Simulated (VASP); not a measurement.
# Tl2Cl (P-3m1) in VASP: further runs

Runs on Tl2Cl. Level: r2SCAN. Tasks: single point, relaxation of cell and atoms.

All numbers are computed with VASP 6.6.1; they aren't measurements. Logs are shortened: lines on timing, memory, paths and dates and some standing lists are left out, and cuts for length are marked.

### Step 1. The cell of the first run

Symmetry: P-3m1, No. 164, trigonal system. Conventional cell: a = 3.691 Å, b = 3.691 Å, c = 7.446 Å, α = 90.00°, β = 90.00°, γ = 120.00°. Within 4.1 Å of Tl (site symmetry 3m) lie 3 Cl at 3.10 Å and 9 Tl at 3.63 to 3.69 Å. Within 4.1 Å of Cl (site symmetry -3m) lie 6 Tl at 3.10 Å and 6 Cl at 3.69 Å.

### Step 2. Single point, r2SCAN

Input file POSCAR:

```
Tl2Cl
1.0
    3.6909802792      0.0000000000      0.0000000000
   -1.8454901396      3.1964826866      0.0000000000
    0.0000000000      0.0000000000      7.4461787331
Tl Cl
2 1
Direct
    0.6666666667      0.3333333333      0.3023388126
    0.3333333333      0.6666666667      0.6976611874
    0.0000000000      0.0000000000      0.0000000000
```

Input file INCAR.step1:

```
ALGO = Normal ; EDIFF = 1E-4
ENCUT = 520 ; GGA = PE
ISMEAR = 0 ; LASPH = T
LCHARG = F ; LREAL = F
LWAVE = T ; NBANDS = 24
NELM = 80 ; PREC = Accurate
SIGMA = 0.1
```

Input file INCAR.step2:

```
ALGO = Normal ; EDIFF = 1E-6
ENCUT = 520 ; ISIF = 2
ISMEAR = 0 ; ISTART = 1
LASPH = T ; LCHARG = F
LMIXTAU = T ; LREAL = F
LWAVE = F ; METAGGA = R2SCAN
NBANDS = 24 ; NELM = 80
PREC = Accurate ; SIGMA = 0.1
```

Input file KPOINTS:

```
k-points
0
Gamma
  9 9 4
```

Potentials or basis: VASP PAW PBE potentials, release 64 (Tl_d, Cl).

Run with:

```bash
$ cat potpaw_PBE.64/Tl_d/POTCAR potpaw_PBE.64/Cl/POTCAR > POTCAR
$ cp INCAR.step1 INCAR
$ mpirun -np 1 vasp_std > vasp.out
$ cp INCAR.step2 INCAR
$ mpirun -np 1 vasp_std > vasp.out
```

OUTCAR:

```text
EDIFF = 1E-6
   ENCUT = 520
   ISIF = 2
   ISMEAR = 0
   ISTART = 1
   LASPH = T
   LREAL = F
   METAGGA = R2SCAN
   NELM = 80
   PREC = Accurate

 ion  position               nearest neighbor table
   1  0.667  0.333  0.302-   3 3.10   3 3.10   3 3.10   2 3.63   2 3.63   2 3.63
   2  0.333  0.667  0.698-   3 3.10   3 3.10   3 3.10   1 3.63   1 3.63   1 3.63
   3  0.000  0.000  0.000-   1 3.10   2 3.10   2 3.10   1 3.10   1 3.10   2 3.10

  LATTYP: Found a hexagonal cell.
 ALAT       =     3.6909802792
 C/A-ratio  =     2.0173986773

  Lattice vectors:

 A1 = (   3.6909802792,   0.0000000000,   0.0000000000)
 A2 = (  -1.8454901396,   3.1964826866,   0.0000000000)
 A3 = (   0.0000000000,   0.0000000000,   7.4461787331)

Analysis of symmetry for initial positions (statically):
=====================================================================
 Subroutine PRICEL returns:
 Original cell was already a primitive cell.

 Routine SETGRP: Setting up the symmetry group for a
 hexagonal supercell.

 Subroutine GETGRP returns: Found 12 space group operations
 (whereof 12 operations were pure point group operations)
 out of a pool of 24 trial point group operations.

The static configuration has the point symmetry D_3d.

Analysis of symmetry for dynamics (positions and initial velocities):
=====================================================================
 Subroutine PRICEL returns:
 Original cell was already a primitive cell.

 Routine SETGRP: Setting up the symmetry group for a
 hexagonal supercell.

 Subroutine GETGRP returns: Found 12 space group operations
 (whereof 12 operations were pure point group operations)
 out of a pool of 24 trial point group operations.

The dynamic configuration has the point symmetry D_3d.

 Subroutine INISYM returns: Found 12 space group operations
 (whereof 12 operations are pure point group operations),
 and found     1 'primitive' translations

----------------------------------------------------------------------------------------

                                     Primitive cell

  volume of cell :      87.8512

  direct lattice vectors                    reciprocal lattice vectors
     3.690980279  0.000000000  0.000000000     0.270930735  0.156421933  0.000000000
    -1.845490140  3.196482687  0.000000000     0.000000000  0.312843866  0.000000000
     0.000000000  0.000000000  7.446178733     0.000000000  0.000000000  0.134297072

  length of vectors
     3.690980279  3.690980279  7.446178733     0.312843866  0.312843866  0.134297072

  position of ions in fractional coordinates (direct lattice)
     0.666666667  0.333333333  0.302338813
     0.333333333  0.666666667  0.697661187
     0.000000000  0.000000000  0.000000000

  ion indices of the primitive-cell ions
   primitive index   ion index
                 1           1
                 2           2
                 3           3

----------------------------------------------------------------------------------------

 KPOINTS: k-points

Automatic generation of k-mesh.
 Grid dimensions read from file:
 generate k-points for:    9    9    4

 Generating k-lattice:

  Cartesian coordinates                     Fractional coordinates (reciprocal lattice)
     0.030103415  0.017380215  0.000000000     0.111111111  0.000000000  0.000000000
     0.000000000  0.034760430  0.000000000     0.000000000  0.111111111  0.000000000
     0.000000000  0.000000000  0.033574268     0.000000000  0.000000000  0.250000000

  Length of vectors
     0.034760430  0.034760430  0.033574268

  Shift w.r.t. Gamma in fractional coordinates (k-lattice)
     0.000000000  0.000000000  0.000000000

 Subroutine IBZKPT returns following result:
 ===========================================

 Found     43 irreducible k-points:

 Following reciprocal coordinates:
            Coordinates               Weight
  0.000000  0.000000  0.000000      1.000000
  0.111111  0.000000  0.000000      6.000000
  0.222222  0.000000  0.000000      6.000000
  0.333333  0.000000  0.000000      6.000000
  0.444444  0.000000  0.000000      6.000000
  0.111111  0.111111  0.000000      6.000000
[... 16 lines left out ...]
  0.222222  0.111111  0.250000     12.000000
 -0.111111  0.333333  0.250000     12.000000
 [... further k-points ...]
   k-points           NKPTS =     43   k-points in BZ     NKDIM =     43   number of bands    NBANDS=     24
   number of dos      NEDOS =    301   number of ions     NIONS =      3
   total plane-waves  NPLWV =  43904
   dimension x,y,z NGX =    28 NGY =   28 NGZ =   56
   dimension x,y,z NGXF=    56 NGYF=   56 NGZF=  112
   ions per type =               2   1
   NGX,Y,Z   is equivalent  to a cutoff of  12.61, 12.61, 12.50 a.u.
   NGXF,Y,Z  is equivalent  to a cutoff of  25.22, 25.22, 25.01 a.u.
 SYSTEM =  unknown system
   PREC   = accura    normal or accurate (medium, high low for compatibility)
   ISTART =      1    job   : 0-new  1-cont  2-samecut
   ICHARG =      0    charge: 1-file 2-atom 10-const
   ISPIN  =      1    spin polarized calculation?
   LNONCOLLINEAR =      F non collinear calculations
   LSORBIT =      F    spin-orbit coupling
   LASPH  =      T    aspherical Exc in radial PAW
   ENCUT  =  520.0 eV  38.22 Ry    6.18 a.u.   6.86  6.86 13.84*2*pi/ulx,y,z
   NELM   =     80;   NELMIN=  2; NELMDL=  0     # of ELM steps
   EDIFF  = 0.1E-05   stopping-criterion for ELM
   LREAL  =      F    real-space projection
   EDIFFG = 0.1E-04   stopping-criterion for IOM
   NSW    =      0    number of steps for IOM
   IBRION =     -1    ionic relax: 0-MD 1-quasi-New 2-CG
   NFREE  =      0    steps in history (QN), initial steepest desc. (CG)
   ISIF   =      2    stress and relaxation
   ISYM   =      2    0-nonsym 1-usesym 2-fastsym
   POTIM  = 0.5000    time-step for ionic-motion
   TEBEG  =    0.0;   TEEND  =   0.0 temperature during run
   PSTRESS=    0.0 pullay stress
   NELECT =      33.0000    total number of electrons
   NUPDOWN=      -1.0000    fix difference up-down
   EMIN   =  10.00;   EMAX   =-10.00  energy-range for DOS
   EFERMI =   0.00;   METHOD = LEGACY
   ISMEAR =     0;   SIGMA  =   0.10  broadening in eV -4-tet -1-fermi 0-gaus
   EFERMI_NEDOS =   21; number of points for ismear=-14 and -15
   IALGO  =     38    algorithm
   IMIX   =      4    mixing-type and parameters
     AMIX     =   0.40;   BMIX     =  1.00
     AMIX_MAG =   1.60;   BMIX_MAG =  1.00
  volume/ion in A,a.u.               =      29.28       197.62
  Fermi-wavevector in a.u.,A,eV,Ry     =   1.181219  2.232180 18.983903  1.395278
  Thomas-Fermi vector in A             =   2.317496
   LORBIT       =      0    0 simple, 1 ext, 2 COOP (PROOUT), +10 PAW based schemes
   METAGGA = R2SCAN    functional components
   LHFCALC =     F    Hartree Fock is set to
   AEXX    =    0.0000 exact exchange contribution
   IVDW    =     0    specifies the selected vdW correction
   LEPSILON=     F    determine dielectric tensor
   LRPA    =     F    only Hartree local field effects (RPA)
 non-spin polarized calculation
 Gauss-broadening in eV      SIGMA  =   0.10
  energy-cutoff  :      520.00
  volume of cell :       87.85
 maximum number of plane-waves:      2379
   NGX = 13   NGY = 13   NGZ = 27

 number of electron      33.0000001 magnetization

 Free energy of the ion-electron system (eV)
  ---------------------------------------------------
  ext. energy  EPLUGINS =         0.00000000
  ---------------------------------------------------
  free energy    TOTEN  =      -114.19115714 eV

  energy without entropy =     -114.18669786  energy(sigma->0) =     -114.18892750

 E-fermi :   5.2233     XC(G=0):  -9.8605

 val. band max:        5.1529505024   @ k =   0.3333   0.3333   0.2500
 cond. band min:       5.2474282340   @ k =   0.0000   0.0000   0.0000
 fundamental gap:      0.0944777317
 Fermi energy:         5.2233280602

 k-point     1 :       0.0000    0.0000    0.0000
  band No.  band energies     occupation
      1     -11.7549      2.00000
      2      -7.3521      2.00000
      3      -7.2969      2.00000
      4      -7.2800      2.00000
      5      -7.2800      2.00000
      6      -7.2736      2.00000
[... 16 lines left out ...]
     23      13.2525      0.00000
     24      15.2249      0.00000

 k-point     2 :       0.1111    0.0000    0.0000
  band No.  band energies     occupation
      1     -11.7105      2.00000
      2      -7.3417      2.00000
      3      -7.2969      2.00000
      4      -7.2840      2.00000
      5      -7.2575      2.00000
      6      -7.2487      2.00000
[... 16 lines left out ...]
     23      12.7274      0.00000
     24      14.4717      0.00000

 k-point     3 :       0.2222    0.0000    0.0000
  band No.  band energies     occupation
      1     -11.5953      2.00000
      2      -7.3714      2.00000
      3      -7.3159      2.00000
      4      -7.2602      2.00000
      5      -7.2262      2.00000
      6      -7.2136      2.00000
[... 16 lines left out ...]
     23      12.3502      0.00000
     24      13.8604      0.00000

 k-point     4 :       0.3333    0.0000    0.0000
  band No.  band energies     occupation
      1     -11.4590      2.00000
      2      -7.4074      2.00000
      3      -7.3520      2.00000
      4      -7.2698      2.00000
      5      -7.2515      2.00000
      6      -7.2254      2.00000
[... 16 lines left out ...]
     23      11.8238      0.00000
     24      13.9659      0.00000

 k-point     5 :       0.4444    0.0000    0.0000
  band No.  band energies     occupation
      1     -11.3667      2.00000
      2      -7.4283      2.00000
      3      -7.3718      2.00000
      4      -7.2933      2.00000
      5      -7.2723      2.00000
      6      -7.2393      2.00000
[... 451 lines left out ...]
 k-point    22 :       0.1111    0.1111    0.2500
  band No.  band energies     occupation
      1     -11.6296      2.00000
      2      -7.3290      2.00000
      3      -7.3081      2.00000
      4      -7.2660      2.00000
      5      -7.2629      2.00000
      6      -7.2083      2.00000
[... 16 lines left out ...]
     23      13.4988      0.00000
     24      14.0201      0.00000

 k-point    23 :       0.2222    0.1111    0.2500
  band No.  band energies     occupation
      1     -11.5045      2.00000
      2      -7.3505      2.00000
      3      -7.3047      2.00000
      4      -7.2724      2.00000
      5      -7.2446      2.00000
      6      -7.2021      2.00000
[... 16 lines left out ...]
     23      12.7721      0.00000
     24      14.5376      0.00000

 k-point    24 :      -0.1111    0.3333    0.2500
  band No.  band energies     occupation
      1     -11.5038      2.00000
      2      -7.3736      2.00000
      3      -7.3107      2.00000
      4      -7.2545      2.00000
      5      -7.2484      2.00000
      6      -7.2095      2.00000
[... 16 lines left out ...]
     23      13.4091      0.00000
     24      13.9434      0.00000

 [... further k-points ...]

------------------------ aborting loop because EDIFF is reached ----------------------------------------

  FORCE on cell =-STRESS in cart. coord.  units (eV):
  Direction    XX          YY          ZZ          XY          YZ          ZX
  --------------------------------------------------------------------------------------
  -------------------------------------------------------------------------------------
  Total       -0.0091085     -0.0091085      0.0214047     -0.0000000      0.0000000      0.0000000
  in kB       -0.1661158     -0.1661158      0.3903663     -0.0000000      0.0000000      0.0000000
  external PRESSURE =       0.0193783 kB  Pullay stress =       0.0000000 kB

 VOLUME and BASIS-vectors are now :
 -----------------------------------------------------------------------------
  energy-cutoff  :      520.00
  volume of cell :       87.85
      direct lattice vectors                 reciprocal lattice vectors
     3.690980279  0.000000000  0.000000000     0.270930735  0.156421933  0.000000000
    -1.845490140  3.196482687  0.000000000     0.000000000  0.312843866  0.000000000
     0.000000000  0.000000000  7.446178733     0.000000000  0.000000000  0.134297072

 POSITION                                       TOTAL-FORCE (eV/Angst)
 -----------------------------------------------------------------------------------
      1.84549      1.06549      2.25127         0.000000     -0.000000     -0.005920
     -0.00000      2.13099      5.19491        -0.000000      0.000000      0.005920
      0.00000      0.00000      0.00000        -0.000000      0.000000      0.000000
 -----------------------------------------------------------------------------------
    total drift:                                0.000000      0.000000      0.000000

  FREE ENERGIE OF THE ION-ELECTRON SYSTEM (eV)
  ---------------------------------------------------
  free  energy   TOTEN  =      -114.1911571401 eV

  energy  without entropy=     -114.1866978564  energy(sigma->0) =     -114.18892750
```

Wall time 2.8 min (1 thread of Intel Xeon Platinum 8559C (Emerald Rapids), shared host); peak memory 0.25 GiB.

Results:

```yaml
Free_energy: -114.1912 eV
Pressure: 0.0 GPa
Largest_force: 0.006 eV/Å
Band_gap_on_the_k_mesh: zero (an odd number of electrons rules out a gap without spin polarisation)
```

Forces on the atoms (eV/Å):
```
Tl   0.000  0.000 -0.006
Tl   0.000  0.000  0.006
Cl   0.000  0.000  0.000
```

Levels at points of the mesh, in eV from the Fermi level:
```csv
k point,band 14,band 15,band 16,band 17,band 18,band 19
"(0.00, 0.00, 0.00)",-3.26,-3.26,-2.89,0.02,6.37,6.37
"(0.00, 0.00, 0.50)",-4.73,-3.27,-3.27,2.26,3.85,7.05
```

Caveat: the PAW data sets were made with another functional, which shifts forces and pressure a little; spin-orbit coupling is left out, which moves the levels of the heavy elements.

### Step 3. Relaxation of cell and atoms, r2SCAN

This run uses another cell than the first one, of 16.16 Å³/atom.

Input file POSCAR:

```
Tl2Cl
1.0
    3.0828200000      0.0000000000      0.0000000000
   -1.5414100000      2.6698000000      0.0000000000
    0.0000000000      0.0000000000      5.8894800000
Tl Cl
2 1
Direct
    0.6666666667      0.3333333333      0.3049000000
    0.3333333333      0.6666666667      0.6951000000
    0.0000000000      0.0000000000      0.0000000000
```

Input file INCAR.step1:

```
SYSTEM = Tl2Cl
ALGO = Normal
EDIFF = 1E-4
ENCUT = 600
GGA = PE
ISMEAR = 0
LASPH = .True.
LCHARG = .False.
LREAL = .False.
LWAVE = .True.
NELM = 80
PREC = Accurate
SIGMA = 0.1
```

Input file INCAR.step2:

```
SYSTEM = Tl2Cl
ALGO = Normal
EDIFF = 1E-7
EDIFFG = -0.05
ENCUT = 600
IBRION = 2
ISIF = 3
ISMEAR = 0
ISTART = 1
LASPH = .True.
LCHARG = .False.
LMIXTAU = .True.
LREAL = .False.
LWAVE = .False.
METAGGA = R2SCAN
NELM = 80
NSW = 100
PREC = Accurate
SIGMA = 0.1
```

Input file KPOINTS:

```
k-points
0
Gamma
  9 9 4
  0 0 0
```

Potentials or basis: VASP PAW PBE potentials, release 64 (Tl_d, Cl).

Run with:

```bash
$ cat potpaw_PBE.64/Tl_d/POTCAR potpaw_PBE.64/Cl/POTCAR > POTCAR
$ cp INCAR.step1 INCAR
$ mpirun -np 1 vasp_std > vasp.out
$ cp INCAR.step2 INCAR
$ mpirun -np 1 vasp_std > vasp.out
```

Wall time 27 min (1 thread of Intel Xeon Platinum 8559C (Emerald Rapids), shared host); peak memory 0.23 GiB.

Results (log left out):

```
Free energy                           : -114.1699 eV
Relaxed volume                        : 29.49 Å³/atom
Relaxed cell                          : a = 3.709 Å, b = 3.709 Å, c = 7.427 Å, α = 90.00°, β = 90.00°, γ = 120.00°
Space group after relaxing (to 0.1 Å) : P-3m1 (No. 164)
Energy gained by relaxing             : 1852.5 meV/atom
Ionic steps                           : 11
Pressure after relaxing               : -0.2 GPa
Largest force after relaxing          : 0.030 eV/Å
Band gap on the k mesh                : zero (an odd number of electrons rules out a gap without spin polarisation)
```

Forces in eV/Å, atoms in the order of the input:
```
Tl   0.000  0.000 -0.030
Tl   0.000  0.000  0.030
Cl   0.000  0.000  0.000
```

Stress tensor (GPa, compression positive):
```
-0.22  0.00  0.00
 0.00 -0.22  0.00
 0.00  0.00 -0.14
```

Step by step:
```csv
step,energy change (eV),largest force (eV/Å),pressure (GPa),volume (Å³)
1,0.0000,2.5355,80.39,48.47
2,-4.2844,0.7540,-4.75,129.93
3,-5.4762,0.5839,1.00,83.10
4,-5.4756,0.6273,-0.18,85.93
5,-5.4787,0.6067,0.38,84.51
6,-5.5145,0.4461,0.26,85.42
7,-5.5497,0.0034,0.20,88.16
8,-5.5508,0.0575,0.18,87.78
9,-5.5542,0.0598,-0.12,88.48
10,-5.5552,0.0639,-0.37,89.12
11,-5.5576,0.0303,-0.20,88.48
```

Final structure:
```
Tl Cl
1.0
     3.70900    0.00000    0.00000
    -1.85450    3.21209    0.00000
     0.00000    0.00000    7.42692
Tl Cl
2 1
Direct
  0.66667 0.33333 0.30321
  0.33333 0.66667 0.69679
  0.00000 0.00000 0.00000
```

Levels at points of the mesh, in eV from the Fermi level:
```
           k point  band 13  band 14  band 15  band 16  band 17  band 18  band 19  band 20
(0.00, 0.00, 0.00)    -8.08    -3.27    -3.27    -2.86     0.05     6.26     6.26     6.63
(0.00, 0.00, 0.50)    -6.54    -4.69    -3.27    -3.27     2.26     3.86     6.98     6.98
```

Caveat: the volume moved by over 15 % at a fixed basis, so the end points are rough; the PAW data sets were made with another functional, which shifts forces and pressure a little; spin-orbit coupling is left out, which moves the levels of the heavy elements; the relaxation stopped at a loose force limit of 0.05 eV/Å, so its end isn't a converged minimum.

The gap in the log of VASP goes by the Fermi energy; the results here count the filled bands.